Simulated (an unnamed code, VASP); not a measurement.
# Nb2CCl2 (Nb2CCl2 MXene, 1 layer): VASP beside the unnamed code, part 2 of 2

Wanted: the spread between two codes on one cell, functional and k mesh. Of the first pair: The structure shown is the start of the unnamed-code relaxation below; VASP solves that cell, so the two are compared at the walk's first step.

VASP 6.6.1 and the unnamed code.

So far: Starting point; the unnamed code: relaxation, PBE.

## (3) VASP: single point, PBE, start cell, pair 1

Level of this step: VASP Kohn-Sham DFT of a periodic cell, PBE, VASP PAW PBE potentials, recommended; plane waves and PAW (Cl, Nb_sv, C) (VASP).

The same cell, functional, mesh and smearing now go to VASP, with its own data sets.

Lines of VASP's logs that name or quote its potential files are left out.

File INCAR:

```
SYSTEM = Nb2CCl2
  PREC = Accurate
  ENCUT = 520
  EDIFF = 1E-7
  ISMEAR = -1
  SIGMA = 0.05
  LREAL = .False.
  LASPH = .True.
  NELM = 60
  ALGO = Normal
  ISIF = 2
  LWAVE = .False.
  LCHARG = .False.
  LDIPOL = .True.
  IDIPOL = 3
  DIPOL = 0.5 0.5 0.500
  GGA = PE
  NBANDS = 30
```

File POSCAR:

```
Nb2CCl2
1.0
    3.1505760000      0.0000000000      0.0000000000
   -1.5752880000      2.7284788526      0.0000000000
    0.0000000000      0.0000000000     20.9046325635
Cl Nb C
2 2 1
Direct
    0.3333333333      0.6666666667      0.3587721514
    0.6666666667      0.3333333333      0.6412278486
    0.6666666667      0.3333333333      0.4405331164
    0.3333333333      0.6666666667      0.5594668836
    0.0000000000      0.0000000000      0.5000000000
```

File KPOINTS:

```
Automatic mesh
0
Gamma
  12 12 1
  0 0 0
```

Potentials, in the order of the species: Cl, Nb_sv and C (PBE family, release 64).

Command:

```bash
mpirun -np 1 vasp_std > vasp.out
```

Numbers of over 12 decimals in the logs are rounded to 6 here.

What it wrote:

```text
[banner, memory and clock lines left out]
POSCAR found type information on POSCAR ClNbC
 POSCAR found :  3 types and       5 ions
 LDA part: xc-table for (Slater+PW92), standard interpolation
 POSCAR, INCAR and KPOINTS ok, starting setup
 FFT: planning ... GRIDC
 FFT: planning ... GRID_SOFT
 FFT: planning ... GRID
 WAVECAR not read
 entering main loop
N       E                     dE             d eps       ncg     rms          rms(c)
DAV:   1     0.450413799575E+03    0.45041E+03   -0.22670E+04  1284   0.130E+03
DAV:   2     0.461894096129E+01   -0.44579E+03   -0.43172E+03  1554   0.452E+02
DAV:   3    -0.396208349159E+02   -0.44240E+02   -0.43388E+02  1728   0.117E+02
DAV:   4    -0.432681767287E+02   -0.36473E+01   -0.36113E+01  1914   0.358E+01
DAV:   5    -0.434150091128E+02   -0.14683E+00   -0.14654E+00  1856   0.484E+00    0.174E+01
DAV:   6    -0.375984085353E+02    0.58166E+01   -0.27666E+01  1690   0.307E+01    0.651E+00
DAV:   7    -0.375473375236E+02    0.51071E-01   -0.22648E+00  1612   0.960E+00    0.398E+00
DAV:   8    -0.375227734504E+02    0.24564E-01   -0.59624E-01  1610   0.381E+00    0.121E+00
DAV:   9    -0.375064200954E+02    0.16353E-01   -0.11737E-01  1820   0.178E+00    0.547E-01
DAV:  10    -0.375056783247E+02    0.74177E-03   -0.15908E-02  1442   0.822E-01    0.119E-01
DAV:  11    -0.375056470833E+02    0.31241E-04   -0.15448E-03  1806   0.269E-01    0.109E-01
DAV:  12    -0.375057201893E+02   -0.73106E-04   -0.77565E-05  1780   0.509E-02    0.666E-02
DAV:  13    -0.375059193190E+02   -0.19913E-03   -0.31627E-04  1638   0.873E-02    0.289E-02
DAV:  14    -0.375060680548E+02   -0.14874E-03   -0.55952E-05  1708   0.328E-02    0.169E-02
[...]
DAV:  18    -0.375063132212E+02   -0.76649E-05   -0.46031E-07  1424   0.312E-03    0.146E-03
DAV:  19    -0.375063164442E+02   -0.32230E-05   -0.94153E-08  1044   0.164E-03    0.591E-04
DAV:  20    -0.375063182547E+02   -0.18105E-05   -0.22743E-07  1044   0.160E-03    0.819E-04
DAV:  21    -0.375063188649E+02   -0.61022E-06   -0.28194E-08  1082   0.107E-03    0.271E-04
DAV:  22    -0.375063193333E+02   -0.46833E-06   -0.25240E-08   974   0.617E-04    0.233E-04
DAV:  23    -0.375063200229E+02   -0.68963E-06   -0.10489E-08   870   0.692E-04    0.435E-04
DAV:  24    -0.375063202803E+02   -0.25744E-06   -0.10908E-08   852   0.523E-04    0.187E-04
DAV:  25    -0.375063203763E+02   -0.95969E-07   -0.43132E-09   832   0.339E-04
   1 F= -.37506320E+02 E0= -.37493187E+02  d E =-.262665E-01
```

From OUTCAR (step 3):

```text
 ion  position               nearest neighbor table
   1  0.333  0.667  0.359-   3 2.50   3 2.50   3 2.50
   2  0.667  0.333  0.641-   4 2.50   4 2.50   4 2.50
   3  0.667  0.333  0.441-   5 2.20   5 2.20   5 2.20   1 2.50   1 2.50   1 2.50
   4  0.333  0.667  0.559-   5 2.20   5 2.20   5 2.20   2 2.50   2 2.50   2 2.50
   5  0.000  0.000  0.500-   3 2.20   4 2.20   3 2.20   4 2.20   3 2.20   4 2.20

----------------------------------------------------------------------------------------

  volume of cell :     179.7021

  direct lattice vectors                    reciprocal lattice vectors
     3.150576000  0.000000000  0.000000000     0.317402278  0.183252291  0.000000000
    -1.575288000  2.728478853  0.000000000     0.000000000  0.366504581  0.000000000
     0.000000000  0.000000000 20.904632564     0.000000000  0.000000000  0.047836287

 Following reciprocal coordinates:
            Coordinates               Weight
  0.000000  0.000000  0.000000      1.000000
  0.083333 -0.000000  0.000000      6.000000
  0.166667 -0.000000  0.000000      6.000000
  0.250000 -0.000000  0.000000      6.000000
  0.333333 -0.000000  0.000000      6.000000
  0.416667 -0.000000  0.000000      6.000000
  0.500000 -0.000000  0.000000      3.000000
  0.083333  0.083333  0.000000      6.000000
  0.166667  0.083333  0.000000     12.000000
  0.250000  0.083333  0.000000     12.000000
  0.333333  0.083333  0.000000     12.000000
  0.416667  0.083333  0.000000     12.000000
  0.166667  0.166667  0.000000      6.000000
  0.250000  0.166667  0.000000     12.000000
  0.333333  0.166667  0.000000     12.000000
  0.416667  0.166667  0.000000      6.000000
  0.250000  0.250000  0.000000      6.000000
  0.333333  0.250000  0.000000     12.000000
  0.333333  0.333333  0.000000      2.000000
[...]
6     -29.7270      2.00000
      7     -29.6949      2.00000
      8     -29.6291      2.00000
      9     -15.7508      2.00000
     10     -15.7456      2.00000
     11      -9.5367      2.00000
     12      -4.9469      2.00000
     13      -4.9212      2.00000
     14      -4.5659      2.00000
     15      -4.5176      2.00000
     16      -3.2835      2.00000
     17      -3.1174      2.00000
     18      -2.6456      2.00000
     19      -2.6448      2.00000
     20      -2.0825      2.00000
     21       0.4277      2.00000
     22       0.8420      2.00000
     23       2.3792      1.29207
     24       3.3822      0.00000
     25       3.5222      0.00000
     26       3.8549      0.00000
     27       4.0575      0.00000
     28       5.7865      0.00000
     29       6.6946      0.00000
     30       6.7048      0.00000

 k-point    14 :       0.2500    0.1667    0.0000
  band No.  band energies     occupation
      1     -53.7101      2.00000
      2     -53.6742      2.00000
      3     -30.1763      2.00000
      4     -30.0971      2.00000
      5     -29.9468      2.00000
      6     -29.7793      2.00000
      7     -29.7371      2.00000
      8     -29.6717      2.00000
      9     -15.5368      2.00000
     10     -15.5291      2.00000
     11      -9.3845      2.00000
     12      -5.3353      2.00000
     13      -5.3071      2.00000
     14      -4.6679      2.00000
     15      -4.4489      2.00000
     16      -3.6228      2.00000
     17      -3.5505      2.00000
     18      -2.8283      2.00000
     19      -2.5933      2.00000
     20      -2.2994      2.00000
     21       0.2996      2.00000
     22       1.3937      2.00000
     23       2.5601      0.09336
     24       3.3512      0.00000
     25       4.2251      0.00000
     26       4.5137      0.00000
     27       4.6507      0.00000
     28       6.0618      0.00000
     29       6.7854      0.00000
     30       6.9774      0.00000

 k-point    15 :       0.3333    0.1667    0.0000
  band No.  band energies     occupation
      1     -53.6922      2.00000
      2     -53.6684      2.00000
      3     -30.2250      2.00000
      4     -30.1539      2.00000
      5     -29.9305      2.00000
      6     -29.8496      2.00000
      7     -29.7486      2.00000
      8     -29.7051      2.00000
      9     -15.3763      2.00000
     10     -15.3606      2.00000
     11      -9.2613      2.00000
     12      -5.8474      2.00000
     13      -5.6847      2.00000
     14      -4.4527      2.00000
     15      -4.4010      2.00000
     16      -3.9458      2.00000
     17      -3.7556      2.00000
     18      -2.9964      2.00000
     19      -2.5028      2.00000
     20      -2.3917      2.00000
     21       0.1244      2.00000
     22       2.3013      1.79310
     23       2.7753      0.00132
     24       3.5707      0.00000
     25       4.2988      0.00000
     26       4.7776      0.00000
     27       5.1408      0.00000
     28       6.3544      0.00000
     29       6.6940      0.00000
     30       6.7468      0.00000

 k-point    16 :       0.4167    0.1667    0.0000
  band No.  band energies     occupation
      1     -53.6846      2.00000
      2     -53.6673      2.00000
      3     -30.2510      2.00000
      4     -30.1705      2.00000
      5     -29.9024      2.00000
      6     -29.8929      2.00000
      7     -29.7441      2.00000
      8     -29.7258      2.00000
      9     -15.3161      2.00000
     10     -15.2971      2.00000
     11      -9.2101      2.00000
     12      -6.0504      2.00000
     13      -5.8252      2.00000
     14      -4.3730      2.00000
     15      -4.3437      2.00000
     16      -4.0969      2.00000
     17      -3.8075      2.00000
     18      -3.0871      2.00000
     19      -2.5929      2.00000
     20      -2.2686      2.00000
     21       0.0524      2.00000
     22       2.7934      0.00092
     23       3.0719      0.00000
     24       3.8450      0.00000
     25       3.9923      0.00000
     26       4.5291      0.00000
     27       5.3093      0.00000
     28       6.3860      0.00000
     29       6.5904      0.00000
     30       6.8428      0.00000

------------------------ aborting loop because EDIFF is reached ----------------------------------------

 vacuum level on the upper side and lower side of the slab       (xc-potential included)        -0.114        -0.114

  FORCE on cell =-STRESS in cart. coord.  units (eV):
  Direction    XX          YY          ZZ          XY          YZ          ZX
  --------------------------------------------------------------------------------------
  augment     2.70599     2.70597     1.79775    -0.00001     0.00000    -0.00000
  -------------------------------------------------------------------------------------
  Total        6.5253274      6.5253274      1.3968720      0.0000000     -0.0000000      0.0000000
  in kB       58.1781352     58.1781352     12.4541506      0.0000000     -0.0000000      0.0000000
  external PRESSURE =      42.9368070 kB  Pullay stress =       0.0000000 kB

 VOLUME and BASIS-vectors are now :
 -----------------------------------------------------------------------------
  energy-cutoff  :      520.00
  volume of cell :      179.70
      direct lattice vectors                 reciprocal lattice vectors
     3.150576000  0.000000000  0.000000000     0.317402278  0.183252291  0.000000000
    -1.575288000  2.728478853  0.000000000     0.000000000  0.366504581  0.000000000
     0.000000000  0.000000000 20.904632564     0.000000000  0.000000000  0.047836287

 POSITION                                       TOTAL-FORCE (eV/Angst)
 -----------------------------------------------------------------------------------
     -0.00000      1.81899      7.50000         0.000000      0.000000     -1.707027
      1.57529      0.90949     13.40463        -0.000000     -0.000000      1.707027
      1.57529      0.90949      9.20918        -0.000000      0.000000      3.472003
     -0.00000      1.81899     11.69545        -0.000000     -0.000000     -3.472003
      0.00000      0.00000     10.45232        -0.000000      0.000000      0.000000
 -----------------------------------------------------------------------------------
    total drift:                               -0.000000      0.000000      0.000000

  FREE ENERGIE OF THE ION-ELECTRON SYSTEM (eV)
  ---------------------------------------------------
  free  energy   TOTEN  =       -37.5063203763 eV

  energy  without entropy=      -37.4800539008  energy(sigma->0) =      -37.49318714

 vacuum level on the upper side and lower side of the slab         5.749         5.749

[... 3 further parts left out ...]
```

## (4) Differences

Known differences besides the potentials themselves: the cutoff is 420 eV in the unnamed code and 520 eV in VASP. Total energies have different zeros and are not compared.

Forces (eV/Å; atoms numbered as in POSCAR):

| atom | unnamed code x, y, z | VASP x, y, z |
| --- | --- | --- |
| Cl1 | 0.000, 0.000, -1.724 | 0.000, 0.000, -1.707 |
| Cl2 | 0.000, 0.000, 1.724 | 0.000, 0.000, 1.707 |
| Nb3 | 0.000, 0.000, 3.453 | 0.000, 0.000, 3.472 |
| Nb4 | 0.000, 0.000, -3.453 | 0.000, 0.000, -3.472 |
| C5 | 0.000, 0.000, 0.000 | 0.000, 0.000, 0.000 |

The forces differ by 9.3 meV/Å r.m.s., which is 0.7 % of the r.m.s. force of 1.413 eV/Å (both taken over all components). Where the cell holds vacuum, a pressure given here is an average over it and none of the material.

## (5) the unnamed code: relaxation, PBE

This run makes the geometry at which the two programs are then compared.

The structure compared here is the end of the unnamed-code relaxation.

This is the run of step 2 again, met here at its other cell.

## (6) VASP: single point, PBE, cell relaxed in part, pair 2

The same cell, functional, mesh and smearing now go to VASP, with its own data sets.

File INCAR:

```
SYSTEM = Nb2CCl2
ALGO = Normal ; DIPOL = 0.5 0.5 0.500
EDIFF = 1E-6 ; ENCUT = 520
GGA = PE ; IDIPOL = 3
ISIF = 2 ; ISMEAR = -1
LASPH = .True. ; LCHARG = .False.
LDIPOL = .True. ; LREAL = .False.
LWAVE = .False. ; NBANDS = 30
NELM = 80 ; PREC = Accurate
SIGMA = 0.05
```

File POSCAR:

```
Nb2CCl2
1.0
    3.3279612889      0.0000000000      0.0000000000
   -1.6639806445      2.8820990190      0.0000000000
    0.0000000000      0.0000000000     20.9046325635
Cl Nb C
2 2 1
Direct
    0.3333333333      0.6666666667      0.3625143386
    0.6666666667      0.3333333333      0.6374856621
    0.6666666667      0.3333333333      0.4485264663
    0.3333333333      0.6666666667      0.5514735335
    0.0000000000      0.0000000000      0.4999999996
```

File KPOINTS:

```
k-points
0
Gamma
  12 12 1
  0 0 0
```

Command:

```bash
mpirun -np 1 vasp_std > vasp.out
```

What it wrote:

```text
[... set-up lines as in an earlier step ...]
 entering main loop
N       E                     dE             d eps       ncg     rms          rms(c)
DAV:   1     0.439787690394E+03    0.43979E+03   -0.22491E+04  1300   0.128E+03
DAV:   2     0.405810852076E+01   -0.43573E+03   -0.42038E+03  1578   0.434E+02
DAV:   3    -0.408385791550E+02   -0.44897E+02   -0.44235E+02  1760   0.116E+02
DAV:   4    -0.441188654169E+02   -0.32803E+01   -0.32457E+01  1936   0.332E+01
[...]
DAV:  19    -0.384122547034E+02   -0.40634E-05   -0.16846E-07   850   0.354E-03    0.467E-04
DAV:  20    -0.384122574804E+02   -0.27771E-05   -0.36237E-07  1006   0.285E-03    0.936E-04
DAV:  21    -0.384122582157E+02   -0.73534E-06   -0.84978E-08   962   0.211E-03
   1 F= -.38412258E+02 E0= -.38406498E+02  d E =-.115211E-01
```

From OUTCAR (step 6):

```text
 POSITION                                       TOTAL-FORCE (eV/Angst)
 -----------------------------------------------------------------------------------
     -0.00000      1.92140      7.57823         0.000000      0.000000      0.010081
      1.66398      0.96070     13.32640         0.000000     -0.000000     -0.010081
      1.66398      0.96070      9.37628         0.000000      0.000000      0.017285
     -0.00000      1.92140     11.52835        -0.000000      0.000000     -0.017285
      0.00000      0.00000     10.45232         0.000000      0.000000      0.000000
 -----------------------------------------------------------------------------------
    total drift:                                0.000000     -0.000000     -0.000001

  FREE ENERGIE OF THE ION-ELECTRON SYSTEM (eV)
  ---------------------------------------------------
  free  energy   TOTEN  =       -38.4122582157 eV

  energy  without entropy=      -38.4007370663  energy(sigma->0) =      -38.40649764
```

## (7) Differences

What differs besides the data sets and the points named for the pairs above, as far as they apply: the unnamed code's pressure holds a Pulay correction, VASP's none. Total energies have different zeros and are not compared.

Compared:

| quantity | unnamed code | VASP | difference |
| --- | --- | --- | --- |
| pressure (GPa) | 0.03 | -0.11 | +0.13 |

The largest component of a force difference here is 14 meV/Å. Where the cell holds vacuum, a pressure given here is an average over it and none of the material.

## (8) Results

| Item | Value |
| --- | --- |
| r.m.s. force difference (single point, PBE, start cell, pair 1) | 0.66 % of the r.m.s. force |
| difference in pressure (single point, PBE, cell relaxed in part, pair 2) | 0.13 GPa |
| r.m.s. force difference (single point, PBE, cell relaxed in part, pair 2) | 6.9 meV/Å |

In words: The r.m.s. force difference is 6.9 meV/Å (single point, PBE, cell relaxed in part, pair 2), within the 12 meV/Å picked in this series as the mark of a large difference. How closely two codes agree says nothing of how well the functional describes the real material.

[Lines on the potential files, build, host, timing and source positions are cut from VASP's logs without a mark.]

[Logs are printed without paths, hosts, clocks, repeated set-up lines and the standing remarks that a program may print on its own settings, such as how far it seeks lower states.]

[Hosts, paths, dates, database ids (printed as entryN), source tags and the programs' standing remarks are cut or masked in the printed files.]

[VASP runs that did not converge can be left out without a line of their own.]
